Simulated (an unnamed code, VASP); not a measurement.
# HfTe2 in two plane-wave programs, part 2 of 2

One calculation is typed for both programs; each brings its own data sets. How far apart do they land? The cell is taken from a series of runs on this material, whose earlier steps may have relaxed, scaled, displaced or heated it; both programs get it as it stands.

VASP 6.6.1 and the unnamed code.

So far: The starting structure; the unnamed code: zone-centre phonons, PBEsol.

### 3. VASP: zone-centre phonons, PBEsol

Level of this step: PBEsol; plane waves and PAW (Hf_pv, Te) (VASP).

The same cell, functional, mesh and smearing now go to VASP, with its own data sets.

Lines of VASP's logs that name or quote its potential files are left out.

Input file INCAR:

```
SYSTEM = HfTe2
PREC = Accurate
ENCUT = 500
EDIFF = 1E-08
NELM = 120
ISMEAR = 1
SIGMA = 0.2
LREAL = .FALSE.
ALGO = Normal
GGA = PS
NBANDS = 17
LASPH = .TRUE.
LORBIT = 11
LWAVE = .FALSE.
LCHARG = .FALSE.
ISIF = 2
IBRION = 8
GGA_COMPAT = .FALSE.
NELMDL = -8
KPAR = 2
```

Input file POSCAR:

```
HfTe2
1.0
    3.8802843735      0.0000000000      0.0000000000
   -1.9401421868      3.4612375866      0.0000000000
    0.0000000000      0.0000000000     30.4240000000
Hf Te
1 2
Direct
    0.0000000000      0.0000000000      0.3286878780
    0.3305805642      0.6611611284      0.3863199728
    0.6694194358      0.3388388716      0.2710557832
```

Input file KPOINTS:

```
Automatic mesh
0
Gamma
12 12 1
0 0 0
```

The projector-augmented-wave data sets are Hf_pv and Te (PBE family, release 64).

Started as:

```bash
$ mpirun -np 2 vasp_std
```

Numbers of over 12 decimals in the logs are rounded to 6 here.

Output:

```text
[banner, memory and clock lines left out]
running    2 mpi-ranks, on    1 nodes
 distrk:  each k-point on    1 cores,    2 groups
 distr:  one band on    1 cores,    1 groups

 POSCAR found type information on POSCAR HfTe
 POSCAR found :  2 types and       3 ions
|                                                                             |
|               ----> ADVICE to this user running VASP <----                  |
|                                                                             |
|     You enforced a specific xc type in the INCAR file but a different       |
|     [... a line on the potential file left out ...]
|     I HOPE YOU KNOW WHAT YOU ARE DOING!                                     |
|                                                                             |

 LDA part: xc-table for (Slater+PW92), standard interpolation
 POSCAR, INCAR and KPOINTS ok, starting setup
 FFT: planning ... GRIDC
 FFT: planning ... GRID_SOFT
 FFT: planning ... GRID
 WAVECAR not read
 entering main loop
       N       E                     dE             d eps       ncg     rms          rms(c)
DAV:   1     0.927551525946E+02    0.92755E+02   -0.85336E+03  1838   0.863E+02
DAV:   2    -0.113458847902E+02   -0.10410E+03   -0.10165E+03  1951   0.147E+02
DAV:   3    -0.205900532486E+02   -0.92442E+01   -0.92028E+01  2107   0.437E+01
DAV:   4    -0.208341039262E+02   -0.24405E+00   -0.24377E+00  2360   0.791E+00
DAV:   5    -0.208370949448E+02   -0.29910E-02   -0.29905E-02  2390   0.903E-01
DAV:   6    -0.208371649164E+02   -0.69972E-04   -0.69970E-04  2378   0.984E-02
DAV:   7    -0.208371662379E+02   -0.13215E-05   -0.13214E-05  2372   0.149E-02
DAV:   8    -0.208371662729E+02   -0.35057E-07   -0.35057E-07  2378   0.186E-03    0.437E+01
DAV:   9    -0.199775436427E+02    0.85962E+00   -0.28092E+00  1623   0.720E+00    0.309E+01
DAV:  10    -0.199113124450E+02    0.66231E-01   -0.15380E+00  1886   0.632E+00    0.933E+00
DAV:  11    -0.198529292856E+02    0.58383E-01   -0.25393E-01  1826   0.248E+00    0.909E-01
DAV:  12    -0.198503399873E+02    0.25893E-02   -0.28158E-02  2101   0.853E-01    0.693E-01
DAV:  13    -0.198499691643E+02    0.37082E-03   -0.44914E-03  1986   0.331E-01    0.262E-01
DAV:  14    -0.198499396566E+02    0.29508E-04   -0.33067E-04  2007   0.923E-02    0.114E-01
[...]
DAV:  23    -0.198506231655E+02   -0.52619E-05   -0.72226E-08  1793   0.688E-04    0.240E-04
DAV:  24    -0.198506297171E+02   -0.65516E-05   -0.27036E-07  1699   0.103E-03    0.481E-04
DAV:  25    -0.198506318093E+02   -0.20922E-05   -0.34448E-08  1788   0.494E-04    0.286E-04
DAV:  26    -0.198506327213E+02   -0.91198E-06   -0.11960E-08  1520   0.268E-04    0.284E-04
DAV:  27    -0.198506329963E+02   -0.27499E-06   -0.16053E-09  1605   0.151E-04    0.561E-05
DAV:  28    -0.198506330485E+02   -0.52163E-07    0.42705E-10  1566   0.526E-05    0.162E-05
DAV:  29    -0.198506330797E+02   -0.31246E-07    0.52000E-10  1389   0.342E-05    0.256E-05
DAV:  30    -0.198506330832E+02   -0.35111E-08    0.66942E-10  1310   0.123E-05
   1 F= -.19850633E+02 E0= -.19849676E+02  d E =-.287113E-02
 Linear response reoptimize wavefunctions to high precision
DAV:   1    -0.198506330857E+02   -0.25066E-08    0.66953E-10  1311   0.838E-06
DAV:   2    -0.198506330857E+02    0.41837E-10    0.66995E-10   913   0.343E-06
 Linear response DOF=           6
 Linear response progress:
  Degree of freedom:   1/  6
       N       E                     dE             d eps       ncg     rms          rms(c)
RMM:   1    -0.215263688105E+00   -0.21526E+00    0.47914E+00  1596   0.132E+01
RMM:   2    -0.224524277877E+00   -0.92606E-02   -0.39746E-02  2251   0.126E+00    0.433E-01
RMM:   3    -0.224123680938E+00    0.40060E-03   -0.22493E-03  3125   0.231E-01    0.128E-01
RMM:   4    -0.223822316777E+00    0.30136E-03   -0.19740E-04  3185   0.687E-02    0.111E-01
RMM:   5    -0.223479435977E+00    0.34288E-03   -0.46147E-05  2941   0.425E-02    0.962E-03
RMM:   6    -0.223447199550E+00    0.32236E-04   -0.54067E-06  3389   0.129E-02    0.298E-03
RMM:   7    -0.223454665015E+00   -0.74655E-05   -0.69983E-07  3097   0.429E-03    0.442E-03
RMM:   8    -0.223454309943E+00    0.35507E-06   -0.69094E-08  3414   0.144E-03    0.229E-03
RMM:   9    -0.223453537270E+00    0.77267E-06    0.53850E-07  3378   0.594E-04    0.699E-04
RMM:  10    -0.223453378161E+00    0.15911E-06    0.25640E-07  3494   0.243E-04    0.370E-04
RMM:  11    -0.223453364696E+00    0.13464E-07    0.39105E-07  3586   0.114E-04    0.255E-04
RMM:  12    -0.223453318461E+00    0.46236E-07    0.27565E-07  3557   0.627E-05    0.218E-04
RMM:  13    -0.223453218714E+00    0.99746E-07    0.14095E-07  3218   0.428E-05    0.684E-05
RMM:  14    -0.223453220330E+00   -0.16155E-08    0.84300E-08  3462   0.244E-05    0.238E-05
 first order change of Fermi-energy   0.16665E-02
 force on displaced ion       1 direction 1 :  -3.431   0.000   0.000
 Linear response progress:
  Degree of freedom:   2/  6
       N       E                     dE             d eps       ncg     rms          rms(c)
RMM:   1    -0.216481993848E+00   -0.21648E+00    0.47690E+00  1581   0.132E+01
RMM:   2    -0.225356979033E+00   -0.88750E-02   -0.40363E-02  2242   0.127E+00    0.435E-01
RMM:   3    -0.224984944197E+00    0.37203E-03   -0.22901E-03  3112   0.234E-01    0.137E-01
[...]
RMM:   4    -0.267031480496E+00    0.33167E-03   -0.30210E-04  3329   0.855E-02    0.148E-01
RMM:   5    -0.266639287926E+00    0.39219E-03   -0.10556E-04  2992   0.552E-02    0.248E-02
RMM:   6    -0.266594869920E+00    0.44418E-04   -0.20680E-05  3395   0.211E-02    0.978E-03
RMM:   7    -0.266606275901E+00   -0.11406E-04   -0.88960E-06  3248   0.799E-03    0.672E-03
RMM:   8    -0.266623632337E+00   -0.17356E-04    0.63568E-06  3292   0.621E-03    0.201E-03
RMM:   9    -0.266622288756E+00    0.13436E-05    0.94653E-06  3157   0.287E-03    0.104E-03
RMM:  10    -0.266621367745E+00    0.92101E-06    0.10133E-05  3121   0.197E-03    0.687E-04
RMM:  11    -0.266621422333E+00   -0.54588E-07    0.68268E-06  3428   0.102E-03    0.488E-04
RMM:  12    -0.266621018474E+00    0.40386E-06    0.51700E-06  3072   0.661E-04    0.237E-04
RMM:  13    -0.266620460411E+00    0.55806E-06    0.37397E-06  3042   0.523E-04    0.171E-04
RMM:  14    -0.266620541016E+00   -0.80605E-07    0.19676E-06  3106   0.309E-04    0.103E-04
RMM:  15    -0.266620529027E+00    0.11989E-07    0.13391E-06  3201   0.178E-04    0.697E-05
RMM:  16    -0.266620505380E+00    0.23647E-07    0.76192E-07  3045   0.141E-04    0.361E-05
RMM:  17    -0.266620476314E+00    0.29066E-07    0.55140E-07  3180   0.931E-05    0.643E-05
RMM:  18    -0.266620460524E+00    0.15790E-07    0.35971E-07  3274   0.573E-05    0.375E-05
RMM:  19    -0.266620457630E+00    0.28946E-08    0.22927E-07  3158   0.387E-05    0.176E-05
RMM:  20    -0.266620450394E+00    0.72357E-08    0.11153E-07  3224   0.255E-05    0.193E-05
RMM:  21    -0.266620443109E+00    0.72847E-08    0.90113E-08  3189   0.183E-05    0.646E-06
 first order change of Fermi-energy  -0.54909E-03
 force on displaced ion       1 direction 3 :  -0.000   0.431 -12.200
 Linear response progress:
  Degree of freedom:   4/  6
       N       E                     dE             d eps       ncg     rms          rms(c)
RMM:   1    -0.428867310346E-01   -0.42887E-01    0.46917E-02  6152   0.102E+00
RMM:   2    -0.436114277547E-01   -0.72470E-03   -0.22967E-03  4776   0.248E-01    0.277E-01
RMM:   3    -0.437138304825E-01   -0.10240E-03   -0.28245E-04  4451   0.906E-02    0.174E-01
RMM:   4    -0.439061439963E-01   -0.19231E-03   -0.89479E-05  4416   0.519E-02    0.123E-02
RMM:   5    -0.438936966069E-01    0.12447E-04   -0.56345E-06  4656   0.135E-02    0.695E-03
RMM:   6    -0.438805414862E-01    0.13155E-04   -0.90749E-07  4621   0.538E-03    0.296E-03
RMM:   7    -0.438798493110E-01    0.69218E-06   -0.79748E-08  4967   0.155E-03    0.209E-03
RMM:   8    -0.438784540427E-01    0.13953E-05   -0.37044E-09  4706   0.561E-04    0.591E-04
RMM:   9    -0.438788349779E-01   -0.38094E-06   -0.90579E-09  4919   0.201E-04    0.314E-04
RMM:  10    -0.438788612201E-01   -0.26242E-07    0.67555E-09  4895   0.759E-05    0.750E-05
RMM:  11    -0.438788434771E-01    0.17743E-07    0.47782E-09  5018   0.256E-05    0.290E-05
RMM:  12    -0.438788148997E-01    0.28577E-07   -0.73555E-10  4632   0.127E-05    0.332E-06
RMM:  13    -0.438788132620E-01    0.16377E-08   -0.12064E-09  5030   0.650E-06    0.122E-06
 first order change of Fermi-energy  -0.88402E-03
 force on displaced ion       2 direction 1 :  -3.267   0.003  -0.000
 Linear response progress:
  Degree of freedom:   5/  6
       N       E                     dE             d eps       ncg     rms          rms(c)
RMM:   1    -0.435471227735E-01   -0.43547E-01    0.49255E-02  3573   0.103E+00
RMM:   2    -0.442741954715E-01   -0.72707E-03   -0.24090E-03  2755   0.251E-01    0.286E-01
RMM:   3    -0.443724360180E-01   -0.98241E-04   -0.28772E-04  2553   0.929E-02    0.178E-01
RMM:   4    -0.445734822712E-01   -0.20105E-03   -0.95356E-05  2547   0.539E-02    0.127E-02
RMM:   5    -0.445602880777E-01    0.13194E-04   -0.59153E-06  2730   0.139E-02    0.711E-03
RMM:   6    -0.445469127622E-01    0.13375E-04   -0.98094E-07  2680   0.553E-03    0.299E-03
RMM:   7    -0.445456432713E-01    0.12695E-05   -0.91536E-08  2858   0.154E-03    0.219E-03
RMM:   8    -0.445445713535E-01    0.10719E-05    0.44038E-09  2834   0.577E-04    0.660E-04
RMM:   9    -0.445446772777E-01   -0.10592E-06   -0.14148E-08  2866   0.185E-04    0.213E-04
RMM:  10    -0.445448345207E-01   -0.15724E-06    0.29893E-09  2769   0.874E-05    0.428E-05
RMM:  11    -0.445448051694E-01    0.29351E-07    0.11806E-08  2840   0.286E-05    0.237E-05
RMM:  12    -0.445447756183E-01    0.29551E-07    0.86050E-10  2679   0.141E-05    0.455E-06
RMM:  13    -0.445447732829E-01    0.23353E-08   -0.70944E-09  2620   0.106E-05    0.443E-06
 first order change of Fermi-energy   0.39484E-01
 force on displaced ion       2 direction 2 :   0.000  -3.346   0.198
 Linear response progress:
  Degree of freedom:   6/  6
       N       E                     dE             d eps       ncg     rms          rms(c)
RMM:   1    -0.774416527566E-01   -0.77442E-01    0.66138E-02  3591   0.107E+00
RMM:   2    -0.774767640590E-01   -0.35111E-04   -0.23965E-03  2795   0.252E-01    0.423E-01
RMM:   3    -0.773860080436E-01    0.90756E-04   -0.40408E-04  2550   0.100E-01    0.241E-01
RMM:   4    -0.774158704439E-01   -0.29862E-04   -0.78076E-05  2600   0.447E-02    0.570E-02
RMM:   5    -0.774176785090E-01   -0.18081E-05   -0.14165E-05  2562   0.195E-02    0.128E-02
RMM:   6    -0.774043800761E-01    0.13298E-04   -0.13532E-06  2634   0.685E-03    0.733E-03
RMM:   7    -0.773977008100E-01    0.66793E-05   -0.28731E-07  2740   0.315E-03    0.299E-03
RMM:   8    -0.774033338351E-01   -0.56330E-05   -0.19901E-07  2659   0.164E-03    0.256E-03
RMM:   9    -0.774042158313E-01   -0.88200E-06   -0.42757E-08  2734   0.591E-04    0.705E-04
RMM:  10    -0.774035430037E-01    0.67283E-06    0.42408E-09  2664   0.359E-04    0.568E-04
RMM:  11    -0.774044314988E-01   -0.88850E-06   -0.15807E-08  2746   0.292E-04    0.207E-04
RMM:  12    -0.774046192338E-01   -0.18773E-06   -0.92022E-09  2693   0.876E-05    0.163E-04
RMM:  13    -0.774053170358E-01   -0.69780E-06   -0.18386E-08  2816   0.236E-04    0.240E-04
RMM:  14    -0.774053528033E-01   -0.35768E-07   -0.31983E-09  2828   0.582E-05    0.147E-04
RMM:  15    -0.774054009317E-01   -0.48128E-07   -0.21497E-08  2864   0.724E-05    0.150E-05
RMM:  16    -0.774054218574E-01   -0.20926E-07   -0.12566E-08  2833   0.222E-05    0.367E-05
RMM:  17    -0.774054187826E-01    0.30748E-08   -0.14425E-08  2812   0.319E-05    0.119E-05
 first order change of Fermi-energy   0.89246E-01
 force on displaced ion       2 direction 3 :  -0.000   0.208  -7.597
 Linear response finished
```

Parts of OUTCAR (step 3):

```text
ion  position               nearest neighbor table
   1  0.000  0.000  0.329-   3 2.87   2 2.87   3 2.87   2 2.87   3 2.88   2 2.88
   2  0.331  0.661  0.386-   1 2.87   1 2.87   1 2.88
   3  0.669  0.339  0.271-   1 2.87   1 2.87   1 2.88

  LATTYP: Found a base centered orthorhombic cell.
 ALAT       =     3.8802843735
 B/A-ratio  =     1.7840123318
 C/A-ratio  =     7.8406624545

 Subroutine GETGRP returns: Found  4 space group operations
 (whereof  2 operations were pure point group operations)

The static configuration has the point symmetry C_1h.
 The point group associated with its full space group is C_2h.

 Found     43 irreducible k-points:

   k-points           NKPTS =     43   k-points in BZ     NKDIM =     43   number of bands    NBANDS=     17

   dimension x,y,z NGX =    28 NGY =   30 NGZ =  224
   dimension x,y,z NGXF=    56 NGYF=   60 NGZF=  448

   ENCUT  =  500.0 eV  36.75 Ry    6.06 a.u.   7.07  7.23 55.47*2*pi/ulx,y,z

   NELECT =      22.0000    total number of electrons

 k-points in reciprocal lattice and weights: Automatic mesh
   0.00000000  0.00000000  0.00000000       0.007
   0.08333333  0.00000000  0.00000000       0.028
   0.16666667  0.00000000  0.00000000       0.028
   0.25000000 -0.00000000  0.00000000       0.028
   0.33333333 -0.00000000  0.00000000       0.028
   0.41666667  0.00000000  0.00000000       0.028
   0.50000000 -0.00000000  0.00000000       0.014
   0.00000000  0.08333333  0.00000000       0.014
   0.08333333  0.08333333  0.00000000       0.028
[...]
0.16666667  0.41666667  0.00000000       0.014
   0.00000000  0.50000000  0.00000000       0.007

 average (electrostatic) potential at core
       1 -45.5689       2 -96.2940       3 -96.2940

  Total       -0.2098455     -1.1159477     -0.0550852      0.0000000      0.0014377     -0.0000000
  in kB       -0.8228088     -4.3756559     -0.2159904      0.0000000      0.0056373     -0.0000000
  external PRESSURE =      -1.8048184 kB  Pullay stress =       0.0000000 kB

  energy-cutoff  :      500.00
  volume of cell :      408.61
      direct lattice vectors                 reciprocal lattice vectors
     3.880284373  0.000000000  0.000000000     0.257713070  0.144457001  0.000000000
    -1.940142187  3.461237587  0.000000000     0.000000000  0.288914001  0.000000000
     0.000000000  0.000000000 30.424000000     0.000000000  0.000000000  0.032868788

 POSITION                                       TOTAL-FORCE (eV/Angst)
 -----------------------------------------------------------------------------------
      0.00000      0.00000     10.00000         0.000000      0.000000      0.000000
     -0.00000      2.28844     11.75340        -0.000000      0.000562     -0.013702
      1.94014      1.17280      8.24660         0.000000     -0.000562      0.013702
 -----------------------------------------------------------------------------------
    total drift:                                0.000000      0.000000      0.000007

 Eigenvectors and eigenvalues of the dynamical matrix
 ----------------------------------------------------

   1 f  =    5.332931 THz    33.507795 2PiTHz  177.887437 cm-1    22.055221 meV
             X         Y         Z           dx          dy          dz
      0.000000  0.000000 10.000000    -0.000000    0.038933   -0.766090
     -0.000000  2.288436 11.753399     0.000000   -0.022668    0.453080
      1.940142  1.172802  8.246601     0.000000   -0.022668    0.453080

   2 f  =    4.175378 THz    26.234677 2PiTHz  139.275635 cm-1    17.267970 meV
             X         Y         Z           dx          dy          dz
      0.000000  0.000000 10.000000    -0.000000    0.000000    0.000000
     -0.000000  2.288436 11.753399     0.000000   -0.032199    0.706373
      1.940142  1.172802  8.246601    -0.000000    0.032199   -0.706373

   3 f  =    3.040965 THz    19.106944 2PiTHz  101.435660 cm-1    12.576413 meV
             X         Y         Z           dx          dy          dz
      0.000000  0.000000 10.000000     0.000000   -0.000000   -0.000000
     -0.000000  2.288436 11.753399     0.707107   -0.000000   -0.000000
      1.940142  1.172802  8.246601    -0.707107    0.000000    0.000000

   4 f  =    3.029692 THz    19.036113 2PiTHz  101.059631 cm-1    12.529792 meV
             X         Y         Z           dx          dy          dz
      0.000000  0.000000 10.000000    -0.000000   -0.000000   -0.000000
     -0.000000  2.288436 11.753399     0.000000    0.706373    0.032199
      1.940142  1.172802  8.246601    -0.000000   -0.706373   -0.032199

   5 f  =    2.956859 THz    18.578492 2PiTHz   98.630195 cm-1    12.228580 meV
             X         Y         Z           dx          dy          dz
      0.000000  0.000000 10.000000    -0.000000    0.765801    0.038599
     -0.000000  2.288436 11.753399     0.000000   -0.453324   -0.022950
      1.940142  1.172802  8.246601     0.000000   -0.453324   -0.022950

   6 f  =    2.822643 THz    17.735189 2PiTHz   94.153234 cm-1    11.673508 meV
             X         Y         Z           dx          dy          dz
      0.000000  0.000000 10.000000    -0.767893   -0.000000   -0.000000
     -0.000000  2.288436 11.753399     0.452957    0.000000    0.000000
      1.940142  1.172802  8.246601     0.452957    0.000000    0.000000

   7 f/i=    0.000169 THz     0.001059 2PiTHz    0.005621 cm-1     0.000697 meV
             X         Y         Z           dx          dy          dz
      0.000000  0.000000 10.000000     0.000000   -0.111286    0.631785
     -0.000000  2.288436 11.753399     0.000000   -0.094145    0.534198
      1.940142  1.172802  8.246601     0.000000   -0.094145    0.534198

   8 f/i=    0.002572 THz     0.016158 2PiTHz    0.085780 cm-1     0.010635 meV
             X         Y         Z           dx          dy          dz
      0.000000  0.000000 10.000000    -0.000000    0.632177    0.111640
     -0.000000  2.288436 11.753399    -0.000000    0.533966    0.093936
      1.940142  1.172802  8.246601    -0.000000    0.533966    0.093936

   9 f/i=    0.003503 THz     0.022012 2PiTHz    0.116860 cm-1     0.014489 meV
             X         Y         Z           dx          dy          dz
      0.000000  0.000000 10.000000     0.640578    0.000000   -0.000000
     -0.000000  2.288436 11.753399     0.542983    0.000000   -0.000000
      1.940142  1.172802  8.246601     0.542983    0.000000   -0.000000

 ELASTIC MODULI CONTR FROM IONIC RELAXATION (kBar)
 Direction    XX          YY          ZZ          XY          YZ          ZX
 --------------------------------------------------------------------------------
 XX         -78.3872    -49.8786   -117.1987      0.0000     46.2772     -0.0000
 YY         -49.8786    -78.2283   -119.7476      0.0000    -36.9284      0.0000
 ZZ        -117.1987   -119.7476   -219.1196      0.0000      4.6958     -0.0000
 XY           0.0000      0.0000      0.0000    -19.3621      0.0000     44.7395
 YZ          46.2772    -36.9284      4.6958      0.0000   -122.0863      0.0000
 ZX          -0.0000      0.0000     -0.0000     44.7395      0.0000   -103.3786
 --------------------------------------------------------------------------------
```

### 4. Comparison

Known differences besides the potentials themselves: the unnamed code cuts the interaction across the vacuum, VASP repeats the sheet without a dipole correction; the data sets hold 58 valence electrons in the unnamed code (on its PAW soft_1 files) and 22 in VASP; the cutoff is 420 eV in the unnamed code and 500 eV in VASP; the unnamed code makes its cores anew for this functional, VASP keeps those of its PBE data sets. Total energies have different zeros and are not compared.

Both answers:

```csv
quantity,unnamed code,VASP,difference
optical mode 1 (cm⁻¹),94.7,94.2,+0.61 %
optical mode 2 (cm⁻¹),99.0,98.6,+0.34 %
optical mode 3 (cm⁻¹),101.3,101.1,+0.21 %
optical mode 4 (cm⁻¹),101.5,101.4,+0.06 %
optical mode 5 (cm⁻¹),139.1,139.3,-0.13 %
optical mode 6 (cm⁻¹),178.2,177.9,+0.19 %
```

Modes are paired by rising frequency, not by their patterns, so a pair may set unlike modes beside each other; they are those without the splitting of longitudinal modes. Where the cell holds vacuum, a pressure given here is an average over it and none of the material.

### 5. Results

```yaml
r_m_s_difference_of_the_optical_zone_centre_modes_each_program_s_sorted_by_frequency_zone_centre_phonons_pbesol: 0.33 cm⁻¹
difference_in_optical_mode_1_zone_centre_phonons_pbesol: +0.6 %
```

**Reading.** The r.m.s. difference of the optical zone-centre modes, each program's sorted by frequency is 0.33 cm⁻¹ (zone-centre phonons, PBEsol). The data sets hold unlike numbers of valence electrons (58 in the unnamed code and 22 in VASP), so part of the differences may come from the potentials. Among the rows given in per cent, the largest difference of the zone-centre phonons, PBEsol pair is in optical mode 1, +0.6 %. How closely two codes agree says nothing of how well the functional describes the real material.

[Lines on the potential files, build, host, timing and source positions are cut from VASP's logs without a mark.]

[Logs are printed without paths, hosts, clocks, repeated set-up lines and the standing remarks that a program may print on its own settings, such as how far it seeks lower states.]

[Hosts, paths, dates, database ids (printed as entryN), source tags and the programs' standing remarks are cut or masked in the printed files.]

[VASP runs that did not converge can be left out without a line of their own.]
